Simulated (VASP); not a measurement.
Level of theory: MS2 meta-GGA, VASP's PBE PAW potentials (set 64) (plane waves; VASP).

VASP input:

**KPOINTS**
```
Automatic mesh
0
Gamma
7 7 7
0 0 0
```

### INCAR
```
SYSTEM = Mg2Sn
PREC = Accurate; ENCUT = 520; LREAL = .False.
LASPH = .True.
EDIFF = 1E-6; NELM = 100; ALGO = Normal
LMAXMIX = 4; LMIXTAU = .True.
ISMEAR = 1; SIGMA = 0.1
METAGGA = MS2
IBRION = 2; NSW = 60; ISIF = 3
EDIFFG = -0.02
LWAVE = .False.; LCHARG = .False.
```

### POSCAR
```
Mg2Sn
1
   -0.0000000000     3.3722823577     3.3722823577
    3.3722823577    -0.0000000000     3.3722823577
    3.3722823577     3.3722823577    -0.0000000000
Mg Sn
2 1
Direct
  0.2500000000   0.2500000000   0.2500000000
  0.7500000000   0.7500000000   0.7500000000
  0.0000000000   0.0000000000   0.0000000000
```

POTCAR, in this order: Mg Sn_d (PBE.64 set). Program: vasp_std.

The run wrote:

### OSZICAR
```
       N       E                     dE             d eps       ncg     rms          rms(c)
DAV:   1     0.728716820350E+02    0.72872E+02   -0.79532E+03   525   0.134E+03
DAV:   2    -0.140784999564E+02   -0.86950E+02   -0.85047E+02   520   0.297E+02
DAV:   3    -0.206198494165E+02   -0.65413E+01   -0.64358E+01   673   0.819E+01
DAV:   4    -0.207787922054E+02   -0.15894E+00   -0.15892E+00   593   0.139E+01
DAV:   5    -0.207854156714E+02   -0.66235E-02   -0.65275E-02   737   0.270E+00    0.702E+00
DAV:   6    -0.110588755231E+02    0.97265E+01   -0.86065E+00   520   0.464E+01    0.344E+00
DAV:   7    -0.119272235673E+02   -0.86835E+00   -0.38170E+00   520   0.298E+01    0.192E+00
DAV:   8    -0.110295099402E+02    0.89771E+00   -0.16530E+00   520   0.125E+01    0.110E+00
DAV:   9    -0.110384206995E+02   -0.89108E-02   -0.38604E-02   625   0.211E+00    0.410E-01
DAV:  10    -0.110395391431E+02   -0.11184E-02   -0.12484E-02   615   0.205E+00    0.374E-01
DAV:  11    -0.110378638171E+02    0.16753E-02   -0.15812E-02   540   0.203E+00    0.117E-01
DAV:  12    -0.110384174527E+02   -0.55364E-03   -0.19078E-03   615   0.695E-01    0.600E-02
DAV:  13    -0.110391394066E+02   -0.72195E-03   -0.14714E-03   535   0.519E-01    0.187E-02
DAV:  14    -0.110393871363E+02   -0.24773E-03   -0.12893E-04   640   0.135E-01    0.225E-02
DAV:  15    -0.110390123172E+02    0.37482E-03   -0.26262E-04   530   0.203E-01    0.244E-02
DAV:  16    -0.110390882557E+02   -0.75938E-04   -0.17216E-05   555   0.525E-02    0.247E-02
DAV:  17    -0.110390812288E+02    0.70269E-05   -0.76282E-06   545   0.438E-02    0.206E-02
DAV:  18    -0.110392814493E+02   -0.20022E-03   -0.45019E-04   520   0.225E-01    0.123E-01
DAV:  19    -0.110395991178E+02   -0.31767E-03   -0.92855E-04   530   0.351E-01    0.339E-02
DAV:  20    -0.110396380050E+02   -0.38887E-04   -0.22678E-05   645   0.453E-02    0.608E-03
DAV:  21    -0.110396404462E+02   -0.24412E-05   -0.19066E-06   489   0.233E-02    0.610E-03
DAV:  22    -0.110396632985E+02   -0.22852E-04   -0.10111E-05   540   0.389E-02    0.121E-03
DAV:  23    -0.110396583096E+02    0.49890E-05   -0.10576E-06   438   0.170E-02    0.273E-04
DAV:  24    -0.110396590810E+02   -0.77141E-06   -0.13730E-07   295   0.540E-03
   1 F= -.11039659E+02 E0= -.11039531E+02  d E =-.110397E+02
```

### OUTCAR
```
------------------------ aborting loop because EDIFF is reached ----------------------------------------
  FORCE on cell =-STRESS in cart. coord.  units (eV):
  Direction    XX          YY          ZZ          XY          YZ          ZX
  --------------------------------------------------------------------------------------
  Total        0.0202013      0.0202013      0.0202013      0.0000000      0.0000000     -0.0000000
  in kB        0.4219774      0.4219774      0.4219774      0.0000000      0.0000000     -0.0000000
  external PRESSURE =       0.4219774 kB  Pullay stress =       0.0000000 kB
  volume of cell :       76.70
      direct lattice vectors                 reciprocal lattice vectors
     0.000000000  3.372282358  3.372282358    -0.148267537  0.148267537  0.148267537
     3.372282358  0.000000000  3.372282358     0.148267537 -0.148267537  0.148267537
     3.372282358  3.372282358  0.000000000     0.148267537  0.148267537 -0.148267537
 POSITION                                       TOTAL-FORCE (eV/Angst)
 -----------------------------------------------------------------------------------
      1.68614      1.68614      1.68614         0.000000      0.000000      0.000000
      5.05842      5.05842      5.05842        -0.000000     -0.000000     -0.000000
      0.00000      0.00000      0.00000        -0.000000     -0.000000     -0.000000
 -----------------------------------------------------------------------------------
    total drift:                               -0.000000      0.000000      0.000000
  FREE ENERGIE OF THE ION-ELECTRON SYSTEM (eV)
  ---------------------------------------------------
  free  energy   TOTEN  =       -11.0396590810 eV

  energy  without entropy=      -11.0392746814  energy(sigma->0) =      -11.03953095

 reached required accuracy - stopping structural energy minimisation
```
(Selected blocks of OUTCAR.)

The compound is Mg2Sn in the antifluorite structure. It was relaxed first. The start is the result of an earlier pass.
